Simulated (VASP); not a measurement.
# GaN(110): relaxation, ionisation energy and affinity, part 2 of 3

Where do the bulk band edges lie against the vacuum outside GaN(110)? The cell is generated by rule, not measured, and may not be a known phase.

VASP 6.6.1, plane waves and PAW; the level of theory is named at each step.

So far, gap on the k-mesh (eV): step 3 (band edges of the bulk) 2.18.

## 4. Relaxing the slab

This step: r2SCAN; plane waves and PAW (Ga, N) (VASP 6.6.1).

System of this step: GaN(110). The cell holds 18 atoms: 9 Ga and 9 N. Cell: a = 3.200 Å, b = 4.526 Å, c = 28.801 Å, α = 90.0°, β = 90.0°, γ = 90.0°. It derives from GaN. 9 layers, cut at this functional's lattice. Vacuum lies along c.

All atoms relax at the fixed cell.

INCAR reads:

```
SYSTEM = GaN
PREC = Normal
ENCUT = 440
EDIFF = 1E-05
NELM = 120
ISMEAR = 0
SIGMA = 0.03
LREAL = Auto
ALGO = Normal
METAGGA = R2SCAN
LASPH = .TRUE.
NBANDS = 54
LORBIT = 11
LWAVE = .FALSE.
LCHARG = .FALSE.
KPAR = 4
IBRION = 2
NSW = 60
ISIF = 2
EDIFFG = -0.03
POTIM = 0.4
MAXMIX = 40
IDIPOL = 3
LDIPOL = .TRUE.
DIPOL = 0.5 0.5 0.5
```

POSCAR reads:

```
GaN
1.0
    3.2002304819      0.0000000000      0.0000000000
    0.0000000000      4.5258093502      0.0000000000
    0.0000000000      0.0000000000     28.8009219275
Ga N
9 9
Direct
    0.0000000000      0.0000000000      0.2777688900
    0.5000000000      0.5000000000      0.3333266600
    0.0000000000      0.0000000000      0.3888844400
    0.5000000000      0.5000000000      0.4444422200
    0.0000000000      0.0000000000      0.5000000000
    0.5000000000      0.5000000000      0.5555577800
    0.0000000000      0.0000000000      0.6111155600
    0.5000000000      0.5000000000      0.6666733400
    0.0000000000      0.0000000000      0.7222311100
    0.0000000000      0.7500000000      0.3333266600
    0.5000000000      0.2500000000      0.2777688900
    0.0000000000      0.7500000000      0.4444422200
    0.5000000000      0.2500000000      0.3888844400
    0.0000000000      0.7500000000      0.5555577800
    0.5000000000      0.2500000000      0.5000000000
    0.0000000000      0.7500000000      0.6666733400
    0.5000000000      0.2500000000      0.6111155600
    0.5000000000      0.2500000000      0.7222311100
```

KPOINTS reads:

```
Automatic mesh
0
Gamma
8 5 1
0 0 0
```

The projector-augmented-wave data sets are Ga and N (PBE family, release 64).

Command:

```bash
mpirun -np 4 vasp_std
```

Log:

```text
[banner, memory and clock lines left out]
running    4 mpi-ranks, on    1 nodes
 distrk:  each k-point on    1 cores,    4 groups
 distr:  one band on    1 cores,    1 groups

 POSCAR found type information on POSCAR GaN
 POSCAR found :  2 types and      18 ions
 [... a notice as in an earlier step ...]

 LDA part: xc-table for (None), standard interpolation
 POSCAR, INCAR and KPOINTS ok, starting setup
 FFT: planning ... GRIDC
 FFT: planning ... GRID_SOFT
 FFT: planning ... GRID
 WAVECAR not read
 entering main loop
       N       E                     dE             d eps       ncg     rms          rms(c)
DAV:   1     0.362170494906E+03    0.36217E+03   -0.27694E+04  1628   0.982E+02
DAV:   2    -0.156154651969E+03   -0.51833E+03   -0.49728E+03  2146   0.234E+02
DAV:   3    -0.224855991262E+03   -0.68701E+02   -0.67749E+02  1984   0.886E+01
DAV:   4    -0.227235072091E+03   -0.23791E+01   -0.23664E+01  2152   0.189E+01
DAV:   5    -0.227301477023E+03   -0.66405E-01   -0.66248E-01  2104   0.290E+00    0.260E+01
DAV:   6    -0.192015736124E+03    0.35286E+02   -0.51935E+01  1896   0.245E+01    0.116E+01
DAV:   7    -0.192776875857E+03   -0.76114E+00   -0.49715E+00  2168   0.754E+00    0.661E+00
DAV:   8    -0.192725254610E+03    0.51621E-01   -0.50036E-01  1986   0.301E+00    0.179E+00
DAV:   9    -0.192703105248E+03    0.22149E-01   -0.11833E-01  2064   0.133E+00    0.366E-01
DAV:  10    -0.192705630821E+03   -0.25256E-02   -0.10080E-02  1874   0.465E-01    0.217E-01
DAV:  11    -0.192710037449E+03   -0.44066E-02   -0.49616E-03  1864   0.286E-01    0.840E-02
DAV:  12    -0.192711755492E+03   -0.17180E-02   -0.13265E-03  1868   0.139E-01    0.465E-02
DAV:  13    -0.192713699620E+03   -0.19441E-02   -0.99166E-04  1794   0.127E-01    0.321E-02
DAV:  14    -0.192715069314E+03   -0.13697E-02   -0.51075E-04  1884   0.937E-02    0.181E-02
DAV:  15    -0.192715526017E+03   -0.45670E-03   -0.11194E-04  1922   0.461E-02    0.109E-02
DAV:  16    -0.192715783438E+03   -0.25742E-03   -0.72819E-05  1678   0.338E-02    0.541E-03
DAV:  17    -0.192715794214E+03   -0.10776E-04   -0.39823E-05  1524   0.229E-02    0.438E-03
DAV:  18    -0.192715940140E+03   -0.14593E-03   -0.15986E-05  1462   0.163E-02    0.285E-03
DAV:  19    -0.192716040730E+03   -0.10059E-03   -0.88668E-06  1470   0.137E-02    0.167E-03
DAV:  20    -0.192716163232E+03   -0.12250E-03   -0.73849E-06  1442   0.159E-02    0.131E-03
DAV:  21    -0.192716143879E+03    0.19353E-04   -0.31924E-06  1438   0.112E-02    0.861E-04
DAV:  22    -0.192716231933E+03   -0.88053E-04   -0.29404E-06  1380   0.110E-02    0.437E-04
DAV:  23    -0.192716192317E+03    0.39616E-04   -0.11720E-06  1398   0.700E-03    0.243E-04
DAV:  24    -0.192716202625E+03   -0.10308E-04   -0.51935E-07  1296   0.506E-03    0.184E-04
DAV:  25    -0.192716201881E+03    0.74404E-06   -0.27117E-07  1264   0.343E-03
   1 F= -.19271620E+03 E0= -.19271620E+03  d E =-.192716E+03
 curvature:   0.00 expect dE= 0.000E+00 dE for cont linesearch  0.000E+00
 trial: gam= 0.00000 g(F)=  0.108E+01 g(S)=  0.000E+00 ort = 0.000E+00 (trialstep = 0.100E+01)
 search vector abs. value=  0.108E+01
 bond charge predicted
       N       E                     dE             d eps       ncg     rms          rms(c)
DAV:   1    -0.193362148134E+03   -0.64595E+00   -0.51185E+01  1632   0.289E+01    0.193E+00
DAV:   2    -0.193399911242E+03   -0.37763E-01   -0.10972E+00  1894   0.388E+00    0.105E+00
DAV:   3    -0.193414026435E+03   -0.14115E-01   -0.52702E-02  1818   0.105E+00    0.512E-01
DAV:   4    -0.193418667395E+03   -0.46410E-02   -0.26522E-02  1732   0.747E-01    0.165E-01
DAV:   5    -0.193419639537E+03   -0.97214E-03   -0.49704E-03  1834   0.365E-01    0.802E-02
DAV:   6    -0.193419939410E+03   -0.29987E-03   -0.10422E-03  1806   0.149E-01    0.488E-02
DAV:   7    -0.193420038780E+03   -0.99370E-04   -0.21932E-04  1864   0.820E-02    0.299E-02
DAV:   8    -0.193420182138E+03   -0.14336E-03   -0.12167E-04  1742   0.580E-02    0.190E-02
DAV:   9    -0.193420215359E+03   -0.33221E-04   -0.14158E-05  1490   0.215E-02    0.825E-03
DAV:  10    -0.193420192756E+03    0.22603E-04   -0.13608E-05  1300   0.184E-02    0.266E-03
DAV:  11    -0.193420212590E+03   -0.19834E-04   -0.29912E-06  1278   0.113E-02    0.162E-03
DAV:  12    -0.193420212281E+03    0.30885E-06   -0.69557E-07  1270   0.518E-03
   2 F= -.19342021E+03 E0= -.19342021E+03  d E =-.704010E+00
[... from here on, the cycles between the ionic steps are left out ...]
   3 F= -.19347631E+03 E0= -.19347631E+03  d E =-.760105E+00
   4 F= -.19360272E+03 E0= -.19360272E+03  d E =-.126412E+00
   5 F= -.19362523E+03 E0= -.19362523E+03  d E =-.148927E+00
   6 F= -.19362551E+03 E0= -.19362551E+03  d E =-.149200E+00
   7 F= -.19364651E+03 E0= -.19364651E+03  d E =-.210003E-01
   8 F= -.19364654E+03 E0= -.19364654E+03  d E =-.210295E-01
   9 F= -.19365345E+03 E0= -.19365345E+03  d E =-.691215E-02
  10 F= -.19365348E+03 E0= -.19365348E+03  d E =-.693949E-02
  11 F= -.19365701E+03 E0= -.19365701E+03  d E =-.353540E-02
  12 F= -.19365729E+03 E0= -.19365729E+03  d E =-.381647E-02
  13 F= -.19365740E+03 E0= -.19365740E+03  d E =-.391975E-02
  14 F= -.19365943E+03 E0= -.19365943E+03  d E =-.203573E-02
  15 F= -.19366068E+03 E0= -.19366068E+03  d E =-.328187E-02
  16 F= -.19366183E+03 E0= -.19366183E+03  d E =-.115485E-02
  17 F= -.19366259E+03 E0= -.19366259E+03  d E =-.190877E-02
  18 F= -.19366259E+03 E0= -.19366259E+03  d E =-.191146E-02
  19 F= -.19366258E+03 E0= -.19366258E+03  d E =-.190070E-02
 curvature:  -1.53 expect dE=-0.102E-02 dE for cont linesearch -0.257E-05
 trial: gam= 0.15688 g(F)=  0.666E-03 g(S)=  0.000E+00 ort = 0.129E-03 (trialstep = 0.708E+00)
 search vector abs. value=  0.951E-03
 bond charge predicted
       N       E                     dE             d eps       ncg     rms          rms(c)
DAV:   1    -0.193662822886E+03   -0.24547E-03   -0.27324E-02  1620   0.718E-01    0.353E-02
DAV:   2    -0.193662855457E+03   -0.32572E-04   -0.55332E-04  1910   0.940E-02    0.267E-02
DAV:   3    -0.193662799912E+03    0.55545E-04   -0.34396E-05  1624   0.378E-02    0.163E-02
DAV:   4    -0.193662864370E+03   -0.64458E-04   -0.38696E-05  1730   0.298E-02    0.900E-03
DAV:   5    -0.193662820878E+03    0.43492E-04   -0.86102E-06  1330   0.205E-02    0.674E-03
DAV:   6    -0.193662824323E+03   -0.34451E-05   -0.29502E-06  1194   0.107E-02
  20 F= -.19366282E+03 E0= -.19366282E+03  d E =-.245750E-03
 trial-energy change:   -0.000246  1 .order   -0.000316   -0.000486   -0.000146
 step:   1.0116(harm=  1.0116)  dis= 0.00146  next Energy=  -193.662926 (dE=-0.347E-03)
 reached required accuracy - stopping structural energy minimisation
```

Wall time 23 min (4 MPI ranks of AMD EPYC 7R43, shared host); peak memory 1.3 GiB.

Parts of OUTCAR (step 4):

```text
  LATTYP: Found a simple orthorhombic cell.
 ALAT       =     3.2002304819
 B/A-ratio  =     1.4142135624
 C/A-ratio  =     8.9996398979

 Subroutine GETGRP returns: Found  4 space group operations
 (whereof  4 operations were pure point group operations)

The static configuration has the point symmetry C_2v.

 Found     15 irreducible k-points:

   k-points           NKPTS =     15   k-points in BZ     NKDIM =     15   number of bands    NBANDS=     54

   dimension x,y,z NGX =    16 NGY =   24 NGZ =  150
   dimension x,y,z NGXF=    32 NGYF=   48 NGZF=  300

   ENCUT  =  440.0 eV  32.34 Ry    5.69 a.u.   5.47  7.74 49.26*2*pi/ulx,y,z

   NELECT =      72.0000    total number of electrons

 dipolmoment           0.000000      0.000000     -0.000000 electrons x Angstroem

 E-fermi :  -1.5127

 k-point     1 :       0.0000    0.0000    0.0000
  band No.  band energies     occupation
    ...
     32      -2.1180      2.00000
     33      -1.9508      2.00000
     34      -1.8838      2.00000
     35      -1.7660      2.00000
     36      -1.7030      2.00000
     37       0.2347      0.00000
     38       0.8068      0.00000
     39       1.8636      0.00000
     40       2.2774      0.00000
     41       2.7115      0.00000
    ...

 k-point     2 :       0.1250    0.0000    0.0000
  band No.  band energies     occupation
    ...
     32      -2.6667      2.00000
     33      -2.4459      2.00000
     34      -2.3688      2.00000
     35      -1.8595      2.00000
     36      -1.7718      2.00000
     37       0.9759      0.00000
     38       1.2952      0.00000
     39       2.2053      0.00000
     40       2.8598      0.00000
     41       2.9474      0.00000
    ...

  Total        0.2466614     -1.9349076     -2.4902700      0.0000000      0.0000000      0.0000000
  in kB        0.9473880     -7.4316783     -9.5647388      0.0000000      0.0000000      0.0000000
  external PRESSURE =      -5.3496763 kB  Pullay stress =       0.0000000 kB

  energy-cutoff  :      440.00
  volume of cell :      417.14
      direct lattice vectors                 reciprocal lattice vectors
     3.200230482  0.000000000  0.000000000     0.312477494  0.000000000  0.000000000
     0.000000000  4.525809350  0.000000000     0.000000000  0.220954955  0.000000000
     0.000000000  0.000000000 28.800921927     0.000000000  0.000000000  0.034721111

 POSITION                                       TOTAL-FORCE (eV/Angst)
 -----------------------------------------------------------------------------------
      3.20023      0.18799      8.19289         0.000000     -0.014954      0.015843
      1.60012      2.24554      9.54131        -0.000000     -0.011225      0.009740
      3.20023      4.50468     11.20923        -0.000000      0.010970     -0.013032
      1.60012      2.23543     12.79166         0.000000      0.005704      0.006154
      3.20023      4.50483     14.40046        -0.000000     -0.016559      0.000000
      1.60012      2.23543     16.00927         0.000000      0.005704     -0.006154
      3.20023      4.50468     17.59169        -0.000000      0.010970      0.013032
      1.60012      2.24554     19.25961        -0.000000     -0.011225     -0.009740
      3.20023      0.18799     20.60803        -0.000000     -0.014954     -0.015843
      3.20023      3.35835      9.58424        -0.000000      0.002808      0.010472
      1.60012      1.10918      7.95286        -0.000000      0.008214     -0.010875
      3.20023      3.36936     12.79987        -0.000000      0.006619     -0.008510
      1.60012      1.11359     11.18744        -0.000000      0.007629      0.008135
      3.20023      3.36936     16.00105        -0.000000      0.006619      0.008510
      1.60012      1.11067     14.40046        -0.000000     -0.014968      0.000000
      3.20023      3.35835     19.21668        -0.000000      0.002808     -0.010472
      1.60012      1.11359     17.61349        -0.000000      0.007629     -0.008135
      1.60012      1.10918     20.84806        -0.000000      0.008214      0.010875
 -----------------------------------------------------------------------------------
    total drift:                                0.000000     -0.059767     -0.000039

  FREE ENERGIE OF THE ION-ELECTRON SYSTEM (eV)
  ---------------------------------------------------
  free  energy   TOTEN  =      -193.6628243232 eV

  energy  without entropy=     -193.6628243232  energy(sigma->0) =     -193.66282432

 vacuum level on the upper side and lower side of the slab         4.265         4.265

 total charge
# of ion       s       p       d       tot
------------------------------------------
    1        1.074   1.349   0.372   2.794
    2        1.001   1.419   0.406   2.826
    3        1.002   1.411   0.395   2.808
    4        1.003   1.422   0.402   2.827
    5        1.002   1.421   0.402   2.825
    6        1.003   1.422   0.402   2.827
    7        1.002   1.411   0.395   2.808
    8        1.001   1.419   0.406   2.826
    9        1.074   1.349   0.372   2.794
   10        1.246   2.488   0.000   3.734
   11        1.259   2.429   0.000   3.688
   12        1.241   2.496   0.000   3.737
   13        1.242   2.486   0.000   3.729
   14        1.241   2.496   0.000   3.737
   15        1.241   2.495   0.000   3.736
   16        1.246   2.488   0.000   3.734
   17        1.242   2.486   0.000   3.729
   18        1.259   2.429   0.000   3.688
--------------------------------------------------
tot         20.377  34.917   3.553  58.847

[... 1 part as in an earlier step ...]

[... 7 further parts left out ...]
```

CONTCAR:

```
GaN
   1.00000000000000
     3.2002304818999998    0.0000000000000000    0.0000000000000000
     0.0000000000000000    4.5258093502000003    0.0000000000000000
     0.0000000000000000    0.0000000000000000   28.8009219274999992
  Ga              N
     9     9
Direct
     1.0000000000000000    0.0415369157982279    0.2844662824777043
     0.5000000000000000    0.4961627084513511    0.3312848068054709
     1.0000000000000000    0.9953320064066840    0.3891968370546224
     0.5000000000000000    0.4939289523301625    0.4441405286027748
     1.0000000000000000    0.9953647413275091    0.5000000000000000
     0.5000000000000000    0.4939289523301625    0.5558594713972250
     1.0000000000000000    0.9953320064066840    0.6108031629453774
     0.5000000000000000    0.4961627084513511    0.6687151931945291
     1.0000000000000000    0.0415369157982279    0.7155337175222958
     1.0000000000000000    0.7420447308750180    0.3327753967018603
     0.5000000000000000    0.2450787840342745    0.2761321293909267
     1.0000000000000000    0.7444762628161169    0.4444257734535435
     0.5000000000000000    0.2460537520903770    0.3884402326838771
     1.0000000000000000    0.7444762628161169    0.5555742265464563
     0.5000000000000000    0.2454070330680670    0.5000000000000000
     1.0000000000000000    0.7420447308750180    0.6672246032981398
     0.5000000000000000    0.2460537520903770    0.6115597673161232
     0.5000000000000000    0.2450787840342745    0.7238678706090735
```

The run keeps the 4 symmetry operations of its start, so it cannot find a distortion of lower symmetry.

Step by step:

```
step  energy less that of the first step (eV)  largest force (eV/Å)
   1                                   0.0000                3.0198
   2                                  -0.7040                1.2624
   3                                  -0.7601                0.9537
   4                                  -0.8865                0.4342
   5                                  -0.9090                0.4516
   6                                  -0.9093                0.4797
   7                                  -0.9303                0.2104
   8                                  -0.9303                0.2055
   9                                  -0.9372                0.1375
  10                                  -0.9373                0.1424
  11                                  -0.9408                0.0645
  12                                  -0.9411                0.1130
  13                                  -0.9412                0.0947
  14                                  -0.9432                0.0756
  15                                  -0.9445                0.0962
  16                                  -0.9456                0.0776
  17                                  -0.9464                0.0696
  18                                  -0.9464                0.0687
  19                                  -0.9464                0.0703
  20                                  -0.9466                0.0218
```

The atoms that moved most (Å):

```
atom     dx      dy      dz  length
 Ga1  0.000   0.188   0.193   0.269
 Ga9  0.000   0.188  -0.193   0.269
 Ga8  0.000  -0.017   0.059   0.061
 Ga2  0.000  -0.017  -0.059   0.061
 N18  0.000  -0.022   0.047   0.052
 N11  0.000  -0.022  -0.047   0.052
 N10  0.000  -0.036  -0.016   0.039
 N16  0.000  -0.036   0.016   0.039
```

Final coordinates:

```cif
data_structure
_symmetry_space_group_name_H-M 'P 1'
_symmetry_Int_Tables_number 1
_cell_length_a 3.2002
_cell_length_b 4.5258
_cell_length_c 28.8009
_cell_angle_alpha 90.000
_cell_angle_beta 90.000
_cell_angle_gamma 90.000
_cell_volume 417.14
loop_
_atom_site_label
_atom_site_type_symbol
_atom_site_fract_x
_atom_site_fract_y
_atom_site_fract_z
_atom_site_occupancy
Ga1 Ga 0.00000 0.04154 0.28447 1
Ga2 Ga 0.50000 0.49616 0.33128 1
Ga3 Ga 0.00000 0.99533 0.38920 1
Ga4 Ga 0.50000 0.49393 0.44414 1
Ga5 Ga 0.00000 0.99536 0.50000 1
Ga6 Ga 0.50000 0.49393 0.55586 1
Ga7 Ga 0.00000 0.99533 0.61080 1
Ga8 Ga 0.50000 0.49616 0.66872 1
Ga9 Ga 0.00000 0.04154 0.71553 1
N10 N 0.00000 0.74204 0.33278 1
N11 N 0.50000 0.24508 0.27613 1
N12 N 0.00000 0.74448 0.44443 1
N13 N 0.50000 0.24605 0.38844 1
N14 N 0.00000 0.74448 0.55557 1
N15 N 0.50000 0.24541 0.50000 1
N16 N 0.00000 0.74204 0.66722 1
N17 N 0.50000 0.24605 0.61156 1
N18 N 0.50000 0.24508 0.72387 1
```

Numbers from this step:

```yaml
electronic_cycles: 152
electrons: 72
free_energy_toten: -193.6628 eV
fermi_energy: -1.513 eV
dipole_moment: 0, 0, 0 e·Å
gap_on_the_k_mesh: 1.938 eV
least_direct_gap_on_the_k_mesh: 1.938 eV
```

The run ended after 20 ionic steps, 0.947 eV below its first step, once the forces on the free atoms met EDIFFG = -0.03.

[end of part 2 of 3]

[Lines on the potential files, build, host, timing and source positions are cut from VASP's logs without a mark.]

[Logs are printed without paths, hosts, clocks, repeated set-up lines and the standing remarks that a program may print on its own settings, such as how far it seeks lower states.]

[Hosts, paths, dates, database ids (printed as entryN), source tags and the programs' standing remarks are cut or masked in the printed files.]

[Runs that stopped without an error message from VASP are left out.]

[In band tables of VASP the shares of atoms and orbitals are scaled to a sum of 1 inside the atoms' spheres.]
